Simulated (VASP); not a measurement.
# Adsorption of H2O on Si(100), buckled dimers

Aim: how strongly H2O binds to Si(100), buckled dimers, and how it shifts the vacuum level. The molecule starts over a lower dimer atom site, upright.

Program: VASP 6.6.1. Level of theory: PBE with D3(BJ); plane waves and PAW (Si, H), in the first sound run; inputs show where later runs differ. Results are calculated unless marked as measured.

## Step 1: Starting point

The cell holds 32 atoms: 24 Si and 8 H. Its edges and angles: a = 7.707 Å, b = 7.707 Å, c = 25.112 Å, α = 90.0°, β = 90.0°, γ = 90.0°. It derives from Si. six layers of Si with buckled dimers on top and H below. Vacuum lies along c.

## Step 2: Surface relaxation

The free atoms relax, while those held by selective dynamics keep their cut positions.

Contents of INCAR:

```
SYSTEM = Si3H
PREC = Normal
ENCUT = 400
EDIFF = 1E-05
NELM = 120
ISMEAR = 0
SIGMA = 0.05
LREAL = Auto
ALGO = Fast
GGA = PE
IVDW = 12
LORBIT = 11
LWAVE = .FALSE.
LCHARG = .FALSE.
KPAR = 4
NCORE = 2
IBRION = 2
NSW = 40
ISIF = 2
EDIFFG = -0.03
POTIM = 0.4
MAXMIX = 40
IDIPOL = 3
LDIPOL = .TRUE.
DIPOL = 0.5 0.5 0.43
```

Contents of POSCAR:

```
Si3H
1.0
    7.7074639149      0.0000000000      0.0000000000
    0.0000000000      7.7074639149      0.0000000000
    0.0000000000      0.0000000000     25.1115790000
Si H
24 8
Selective dynamics
Direct
    0.0000000000      0.0000000000      0.3385995800  F F F
    0.5000000000      0.0000000000      0.3385995800  F F F
    0.0000000000      0.5000000000      0.3385995800  F F F
    0.5000000000      0.5000000000      0.3385995800  F F F
    0.2500000000      0.0000000000      0.3928574100  F F F
    0.7500000000      0.0000000000      0.3928574100  F F F
    0.2500000000      0.5000000000      0.3928574100  F F F
    0.7500000000      0.5000000000      0.3928574100  F F F
    0.2500000000      0.2500000000      0.4471152500  T T T
    0.7500000000      0.2500000000      0.4471152500  T T T
    0.2500000000      0.7500000000      0.4471152500  T T T
    0.7500000000      0.7500000000      0.4471152500  T T T
    0.0000000000      0.2500000000      0.5013730900  T T T
    0.5000000000      0.2500000000      0.5013730900  T T T
    0.0000000000      0.7500000000      0.5013730900  T T T
    0.5000000000      0.7500000000      0.5013730900  T T T
    0.0000000000      0.0000000000      0.5556309300  T T T
    0.5000000000      0.0000000000      0.5556309300  T T T
    0.0000000000      0.5000000000      0.5556309300  T T T
    0.5000000000      0.5000000000      0.5556309300  T T T
    0.2500000000      0.0973082700      0.6218354500  T T T
    0.7500000000      0.0973082700      0.5939598600  T T T
    0.2500000000      0.4026917300      0.5939598600  T T T
    0.7500000000      0.4026917300      0.6218354500  T T T
    0.0000000000      0.1430561400      0.2986670000  F F F
    0.0000000000      0.8569438600      0.2986670000  F F F
    0.5000000000      0.1430561400      0.2986670000  F F F
    0.5000000000      0.8569438600      0.2986670000  F F F
    0.0000000000      0.6430561400      0.2986670000  F F F
    0.0000000000      0.3569438600      0.2986670000  F F F
    0.5000000000      0.6430561400      0.2986670000  F F F
    0.5000000000      0.3569438600      0.2986670000  F F F
```

Contents of KPOINTS:

```
Automatic mesh
0
Gamma
3 3 1
0 0 0
```

PAW data sets: Si and H (PBE family, release 64).

Started as:

```sh
$ mpirun -np 8 vasp_std
```

The log of the run:

```text
[banner, memory and clock lines left out]
running    8 mpi-ranks, on    1 nodes
 distrk:  each k-point on    2 cores,    4 groups
 distr:  one band on    2 cores,    1 groups

 POSCAR found type information on POSCAR SiH
 POSCAR found :  2 types and      32 ions
 LDA part: xc-table for (Slater+PW92), standard interpolation
 POSCAR, INCAR and KPOINTS ok, starting setup
 FFT: planning ... GRIDC
 FFT: planning ... GRID_SOFT
 FFT: planning ... GRID
 WAVECAR not read
 entering main loop
       N       E                     dE             d eps       ncg     rms          rms(c)
DAV:   1     0.474148608678E+03    0.47415E+03   -0.28948E+04   552   0.887E+02
DAV:   2    -0.963235330284E+02   -0.57047E+03   -0.55497E+03   768   0.180E+02
DAV:   3    -0.152393412382E+03   -0.56070E+02   -0.55422E+02   617   0.577E+01
DAV:   4    -0.154706393132E+03   -0.23130E+01   -0.23029E+01   856   0.132E+01
DAV:   5    -0.154764856424E+03   -0.58463E-01   -0.58406E-01   792   0.216E+00    0.189E+01
RMM:   6    -0.150866133171E+03    0.38987E+01   -0.35184E+00   554   0.371E+00    0.111E+01
RMM:   7    -0.149442587830E+03    0.14235E+01   -0.55336E+00   558   0.538E+00    0.154E+00
RMM:   8    -0.149432931646E+03    0.96562E-02   -0.59293E-01   591   0.232E+00    0.905E-01
RMM:   9    -0.149403612882E+03    0.29319E-01   -0.24280E-01   574   0.127E+00    0.313E-01
RMM:  10    -0.149405124931E+03   -0.15120E-02   -0.53783E-02   680   0.626E-01    0.294E-01
RMM:  11    -0.149404672190E+03    0.45274E-03   -0.75975E-03   610   0.264E-01    0.155E-01
RMM:  12    -0.149403783378E+03    0.88881E-03   -0.47060E-03   569   0.181E-01    0.537E-02
RMM:  13    -0.149405312533E+03   -0.15292E-02   -0.20407E-03   595   0.110E-01    0.368E-02
RMM:  14    -0.149407010832E+03   -0.16983E-02   -0.73804E-04   561   0.716E-02    0.286E-02
RMM:  15    -0.149407746004E+03   -0.73517E-03   -0.32315E-04   571   0.439E-02    0.115E-02
RMM:  16    -0.149408423467E+03   -0.67746E-03   -0.10021E-04   484   0.283E-02    0.993E-03
RMM:  17    -0.149408611525E+03   -0.18806E-03   -0.37052E-05   405   0.168E-02    0.580E-03
RMM:  18    -0.149408818872E+03   -0.20735E-03   -0.24195E-05   376   0.117E-02    0.324E-03
RMM:  19    -0.149408868713E+03   -0.49841E-04   -0.49989E-06   334   0.675E-03    0.226E-03
RMM:  20    -0.149408967932E+03   -0.99219E-04   -0.83056E-06   344   0.631E-03    0.139E-03
RMM:  21    -0.149408989432E+03   -0.21500E-04   -0.14968E-06   267   0.371E-03    0.925E-04
RMM:  22    -0.149409017782E+03   -0.28350E-04   -0.20592E-06   244   0.341E-03    0.572E-04
RMM:  23    -0.149409028286E+03   -0.10504E-04   -0.77293E-07   186   0.269E-03    0.306E-04
RMM:  24    -0.149409030378E+03   -0.20914E-05   -0.19261E-07   157   0.237E-03
   1 F= -.15565738E+03 E0= -.15565691E+03  d E =-.155657E+03
 curvature:   0.00 expect dE= 0.000E+00 dE for cont linesearch  0.000E+00
 trial: gam= 0.00000 g(F)=  0.453E+00 g(S)=  0.000E+00 ort = 0.000E+00 (trialstep = 0.100E+01)
 search vector abs. value=  0.453E+00
 bond charge predicted
       N       E                     dE             d eps       ncg     rms          rms(c)
DAV:   1    -0.149826365661E+03   -0.41734E+00   -0.43331E+00   616   0.529E+00    0.940E-01
RMM:   2    -0.149831225960E+03   -0.48603E-02   -0.22695E-01   556   0.151E+00    0.444E-01
RMM:   3    -0.149839966947E+03   -0.87410E-02   -0.54174E-02   584   0.779E-01    0.190E-01
RMM:   4    -0.149840483740E+03   -0.51679E-03   -0.13952E-02   627   0.392E-01    0.121E-01
RMM:   5    -0.149841426643E+03   -0.94290E-03   -0.27357E-03   619   0.170E-01    0.457E-02
RMM:   6    -0.149841465195E+03   -0.38552E-04   -0.77219E-04   632   0.881E-02    0.314E-02
RMM:   7    -0.149841528103E+03   -0.62908E-04   -0.22183E-04   556   0.394E-02    0.109E-02
RMM:   8    -0.149841566198E+03   -0.38095E-04   -0.52351E-05   428   0.194E-02    0.576E-03
RMM:   9    -0.149841609965E+03   -0.43767E-04   -0.12860E-05   355   0.109E-02    0.319E-03
RMM:  10    -0.149841618090E+03   -0.81258E-05   -0.95067E-06   352   0.787E-03
   2 F= -.15606195E+03 E0= -.15606182E+03  d E =-.404572E+00
[... from here on, the cycles between the ionic steps are left out ...]
   3 F= -.15644356E+03 E0= -.15644339E+03  d E =-.786181E+00
   4 F= -.15648514E+03 E0= -.15648494E+03  d E =-.827760E+00
   5 F= -.15648985E+03 E0= -.15648965E+03  d E =-.832469E+00
   6 F= -.15661117E+03 E0= -.15661092E+03  d E =-.121321E+00
   7 F= -.15664120E+03 E0= -.15664096E+03  d E =-.151352E+00
   8 F= -.15670484E+03 E0= -.15670458E+03  d E =-.636446E-01
   9 F= -.15671751E+03 E0= -.15671721E+03  d E =-.763076E-01
  10 F= -.15673806E+03 E0= -.15673796E+03  d E =-.205539E-01
  11 F= -.15674466E+03 E0= -.15674463E+03  d E =-.271522E-01
  12 F= -.15675150E+03 E0= -.15675149E+03  d E =-.683601E-02
  13 F= -.15675168E+03 E0= -.15675167E+03  d E =-.701916E-02
  14 F= -.15675499E+03 E0= -.15675499E+03  d E =-.331463E-02
  15 F= -.15675499E+03 E0= -.15675499E+03  d E =-.331507E-02
  16 F= -.15675679E+03 E0= -.15675678E+03  d E =-.179262E-02
  17 F= -.15675721E+03 E0= -.15675719E+03  d E =-.221229E-02
 curvature:  -3.38 expect dE=-0.170E-02 dE for cont linesearch -0.218E-05
 trial: gam= 0.42143 g(F)=  0.503E-03 g(S)=  0.000E+00 ort = 0.334E-04 (trialstep = 0.275E+01)
 search vector abs. value=  0.838E-03
 bond charge predicted
       N       E                     dE             d eps       ncg     rms          rms(c)
DAV:   1    -0.150539952655E+03   -0.95532E-04   -0.44948E-02   562   0.587E-01    0.795E-02
RMM:   2    -0.150540053923E+03   -0.10127E-03   -0.19232E-03   554   0.145E-01    0.739E-02
RMM:   3    -0.150539872904E+03    0.18102E-03   -0.56323E-04   594   0.773E-02    0.495E-02
RMM:   4    -0.150540095045E+03   -0.22214E-03   -0.14187E-04   565   0.408E-02    0.201E-02
RMM:   5    -0.150540102023E+03   -0.69780E-05   -0.37961E-05   419   0.217E-02
  18 F= -.15675783E+03 E0= -.15675781E+03  d E =-.626517E-03
 trial-energy change:   -0.000627  1 .order   -0.000761   -0.001422   -0.000100
 step:   2.9564(harm=  2.9564)  dis= 0.00281  next Energy=  -156.757971 (dE=-0.765E-03)
 reached required accuracy - stopping structural energy minimisation
```

Elapsed: 9.9 min, on 8 MPI ranks of Intel Xeon Platinum 8488C (Sapphire Rapids), shared host; peak memory 3.7 GiB.

Lines that name or quote the potential files are left out of all logs, and their timing lines are given in words.

Parts of OUTCAR (step 2):

```text
ion  position               nearest neighbor table
   1  0.000  0.000  0.339-  25 1.49  26 1.49   5 2.36   6 2.36
   2  0.500  0.000  0.339-  27 1.49  28 1.49   5 2.36   6 2.36
   3  0.000  0.500  0.339-  29 1.49  30 1.49   7 2.36   8 2.36
   4  0.500  0.500  0.339-  31 1.49  32 1.49   7 2.36   8 2.36
   5  0.250  0.000  0.393-   1 2.36   2 2.36   9 2.36  11 2.36
   6  0.750  0.000  0.393-   1 2.36   2 2.36  10 2.36  12 2.36
   7  0.250  0.500  0.393-   3 2.36   4 2.36   9 2.36  11 2.36
   8  0.750  0.500  0.393-   3 2.36   4 2.36  10 2.36  12 2.36
   9  0.250  0.250  0.447-  13 2.36  14 2.36   5 2.36   7 2.36
  10  0.750  0.250  0.447-  13 2.36  14 2.36   6 2.36   8 2.36
  11  0.250  0.750  0.447-  15 2.36  16 2.36   5 2.36   7 2.36
  12  0.750  0.750  0.447-  15 2.36  16 2.36   6 2.36   8 2.36
  13  0.000  0.250  0.501-   9 2.36  10 2.36  17 2.36  19 2.36
  14  0.500  0.250  0.501-   9 2.36  10 2.36  18 2.36  20 2.36
  15  0.000  0.750  0.501-  11 2.36  12 2.36  17 2.36  19 2.36
  16  0.500  0.750  0.501-  11 2.36  12 2.36  18 2.36  20 2.36
  17  0.000  0.000  0.556-  22 2.28  15 2.36  13 2.36  21 2.65
  18  0.500  0.000  0.556-  22 2.28  16 2.36  14 2.36  21 2.65
  19  0.000  0.500  0.556-  23 2.28  15 2.36  13 2.36  24 2.65
  20  0.500  0.500  0.556-  23 2.28  16 2.36  14 2.36  24 2.65
  21  0.250  0.097  0.622-  23 2.46  18 2.65  17 2.65
  22  0.750  0.097  0.594-  17 2.28  18 2.28  24 2.46
  23  0.250  0.403  0.594-  19 2.28  20 2.28  21 2.46
  24  0.750  0.403  0.622-  22 2.46  20 2.65  19 2.65
  25  0.000  0.143  0.299-   1 1.49
  26  0.000  0.857  0.299-   1 1.49
  27  0.500  0.143  0.299-   2 1.49
  28  0.500  0.857  0.299-   2 1.49
  29  0.000  0.643  0.299-   3 1.49
  30  0.000  0.357  0.299-   3 1.49
  31  0.500  0.643  0.299-   4 1.49
  32  0.500  0.357  0.299-   4 1.49

  LATTYP: Found a simple tetragonal cell.
 ALAT       =     7.7074639149
 C/A-ratio  =     3.2580858344

 Subroutine GETGRP returns: Found  4 space group operations
 (whereof  1 operations were pure point group operations)

The static configuration has the point symmetry C_1 .
 The point group associated with its full space group is C_2v.

 Found      4 irreducible k-points:

   k-points           NKPTS =      4   k-points in BZ     NKDIM =      4   number of bands    NBANDS=     69

   dimension x,y,z NGX =    40 NGY =   40 NGZ =  126
   dimension x,y,z NGXF=    80 NGYF=   80 NGZF=  252

   ENCUT  =  400.0 eV  29.40 Ry    5.42 a.u.  12.57 12.57 40.95*2*pi/ulx,y,z

   NELECT =     104.0000    total number of electrons

 k-points in reciprocal lattice and weights: Automatic mesh
   0.00000000  0.00000000  0.00000000       0.111
   0.33333333  0.00000000  0.00000000       0.222
   0.00000000  0.33333333  0.00000000       0.222
   0.33333333  0.33333333  0.00000000       0.444

 Edisp (eV)   -6.21735

 dipolmoment           0.000000      0.000000      0.029051 electrons x Angstroem

 average (electrostatic) potential at core
       1 -89.9642       2 -89.9642       3 -89.9642       4 -89.9642       5 -90.3141
       6 -90.3324       7 -90.3324       8 -90.3141       9 -90.2366      10 -90.2366
      11 -90.5632      12 -90.5632      13 -90.4014      14 -90.4014      15 -90.6319
      16 -90.6319      17 -90.4909      18 -90.4909      19 -90.4909      20 -90.4909
      21 -90.0573      22 -90.9298      23 -90.9298      24 -90.0573      25 -37.6414
      26 -37.5586      27 -37.6414      28 -37.5586      29 -37.5586      30 -37.6414
      31 -37.5586      32 -37.6414

 E-fermi :  -1.4360

 k-point     1 :       0.0000    0.0000    0.0000
  band No.  band energies     occupation
    ...
     48      -2.2028      2.00000
     49      -2.0956      2.00000
     50      -2.0567      2.00000
     51      -1.8232      2.00000
     52      -1.8102      2.00000
     53      -1.3223      0.00130
     54      -0.4879      0.00000
     55      -0.4006      0.00000
     56      -0.3194      0.00000
     57      -0.0938      0.00000
    ...

 k-point     2 :       0.3333    0.0000    0.0000
  band No.  band energies     occupation
    ...
     48      -2.5315      2.00000
     49      -2.1798      2.00000
     50      -2.1100      2.00000
     51      -1.9926      2.00000
     52      -1.6492      2.00000
     53      -0.7025      0.00000
     54      -0.5598      0.00000
     55       0.1008      0.00000
     56       0.2858      0.00000
     57       0.4983      0.00000
    ...

 k-point     3 :       0.0000    0.3333    0.0000
  band No.  band energies     occupation
    ...
     48      -2.3254      2.00000
     49      -2.0774      2.00000
     50      -1.8978      2.00000
     51      -1.7665      2.00000
     52      -1.7097      2.00000
     53      -1.2042      0.00000
     54      -0.4764      0.00000
     55       0.0976      0.00000
     56       0.2573      0.00000
     57       0.3693      0.00000
    ...

 Edisp (eV)   -6.21773

  Total      -4.44447     5.47189    -5.55501     0.00000     0.00000     0.00000
  in kB      -4.77346     5.87693    -5.96621     0.00000     0.00000     0.00000
  external pressure =       -1.62 kB  Pullay stress =        0.00 kB

  energy-cutoff  :      400.00
  volume of cell :     1491.75
      direct lattice vectors                 reciprocal lattice vectors
     7.707463915  0.000000000  0.000000000     0.129744364  0.000000000  0.000000000
     0.000000000  7.707463915  0.000000000     0.000000000  0.129744364  0.000000000
     0.000000000  0.000000000 25.111579000     0.000000000  0.000000000  0.039822267

 POSITION                                       TOTAL-FORCE (eV/Angst)
 -----------------------------------------------------------------------------------
      0.00000      0.00000      8.50277         0.002409     -0.158417     -0.316181
      3.85373      0.00000      8.50277        -0.002409     -0.158417     -0.316181
      0.00000      3.85373      8.50277        -0.002409      0.158417     -0.316181
      3.85373      3.85373      8.50277         0.002409      0.158417     -0.316181
      1.92687      0.00000      9.86527        -0.000000     -0.465068     -0.308440
      5.78060      0.00000      9.86527        -0.000000     -0.299725     -0.293438
      1.92687      3.85373      9.86527        -0.000000      0.299725     -0.293438
      5.78060      3.85373      9.86527        -0.000000      0.465068     -0.308440
      1.92687      1.91810     11.14788        -0.000000     -0.005080      0.013730
      5.78060      1.93563     11.14788        -0.000000      0.005080      0.013730
      1.92687      5.77062     11.29257        -0.000000      0.003876     -0.013234
      5.78060      5.79058     11.29257        -0.000000     -0.003876     -0.013234
      0.00000      1.92687     12.45918        -0.000000      0.000000     -0.002931
      3.85373      1.92687     12.45918        -0.000000      0.000000     -0.002931
      0.00000      5.78060     12.70341        -0.000000      0.000000      0.014130
      3.85373      5.78060     12.70341        -0.000000      0.000000      0.014130
      0.11581      0.09372     13.97354        -0.006626      0.001362     -0.005638
      3.73792      0.09372     13.97354         0.006626      0.001362     -0.005638
      7.59165      3.76001     13.97354         0.006626     -0.001362     -0.005638
      3.96955      3.76001     13.97354        -0.006626     -0.001362     -0.005638
      1.92687      0.62533     15.44296        -0.000000      0.005107     -0.016749
      5.78060      0.97603     14.71854        -0.000000     -0.011088     -0.013625
      1.92687      2.87771     14.71854        -0.000000      0.011088     -0.013625
      5.78060      3.22840     15.44296        -0.000000     -0.005107     -0.016749
      0.00000      1.10260      7.50000         0.005144      0.112614      0.332826
      0.00000      6.60486      7.50000        -0.011112     -0.092552      0.299272
      3.85373      1.10260      7.50000        -0.005144      0.112614      0.332826
      3.85373      6.60486      7.50000         0.011112     -0.092552      0.299272
      0.00000      4.95633      7.50000         0.011112      0.092552      0.299272
      0.00000      2.75113      7.50000        -0.005144     -0.112614      0.332826
      3.85373      4.95633      7.50000        -0.011112      0.092552      0.299272
      3.85373      2.75113      7.50000         0.005144     -0.112614      0.332826
 -----------------------------------------------------------------------------------
    total drift:                                0.000000     -0.000000      0.089259

  FREE ENERGIE OF THE ION-ELECTRON SYSTEM (eV)
  ---------------------------------------------------
  free  energy   TOTEN  =      -156.7578326749 eV

  energy  without entropy=     -156.7577951899  energy(sigma->0) =     -156.75781393

 reached required accuracy - stopping structural energy minimisation

 vacuum level on the upper side and lower side of the slab         3.552         3.458

 total charge
# of ion       s       p       d       tot
------------------------------------------
    1        0.744   0.996   0.000   1.740
    2        0.744   0.996   0.000   1.740
    3        0.744   0.996   0.000   1.740
    4        0.744   0.996   0.000   1.740
    5        0.745   0.949   0.000   1.694
    6        0.745   0.948   0.000   1.693
    7        0.745   0.948   0.000   1.693
    8        0.745   0.949   0.000   1.694
    9        0.754   0.967   0.000   1.721
   10        0.754   0.967   0.000   1.721
   11        0.750   0.906   0.000   1.656
   12        0.750   0.906   0.000   1.656
   13        0.763   0.918   0.000   1.681
   14        0.763   0.918   0.000   1.681
   15        0.749   0.903   0.000   1.653
   16        0.749   0.903   0.000   1.653
   17        0.757   0.904   0.000   1.661
   18        0.757   0.904   0.000   1.661
   19        0.757   0.904   0.000   1.661
   20        0.757   0.904   0.000   1.661
   21        0.824   0.811   0.000   1.635
   22        0.812   0.813   0.000   1.625
   23        0.812   0.813   0.000   1.625
   24        0.824   0.811   0.000   1.635
   25        0.569   0.016   0.000   0.585
   26        0.570   0.016   0.000   0.586
   27        0.569   0.016   0.000   0.585
   28        0.570   0.016   0.000   0.586
   29        0.570   0.016   0.000   0.586
   30        0.569   0.016   0.000   0.585
   31        0.570   0.016   0.000   0.586
   32        0.569   0.016   0.000   0.585
--------------------------------------------------
tot         22.847  22.158   0.000  45.005

[... 1 further part left out ...]
```

The gap is read on the k-mesh alone, so it is an upper bound where the band edges lie off the mesh. The run keeps the 4 symmetry operations of its start, so it cannot find a distortion of lower symmetry.

(Part 1 of 10 ends here.)

[Lines on the potential files, build, host, timing and source positions are cut from VASP's logs without a mark.]

[Logs are printed without paths, hosts, clocks, repeated set-up lines and the standing remarks that a program may print on its own settings, such as how far it seeks lower states.]

[Hosts, paths, dates, database ids (printed as entryN), source tags and the programs' standing remarks are cut or masked in the printed files.]

[Runs that stopped without an error message from VASP are left out.]

[In band tables of VASP the shares of atoms and orbitals are scaled to a sum of 1 inside the atoms' spheres.]
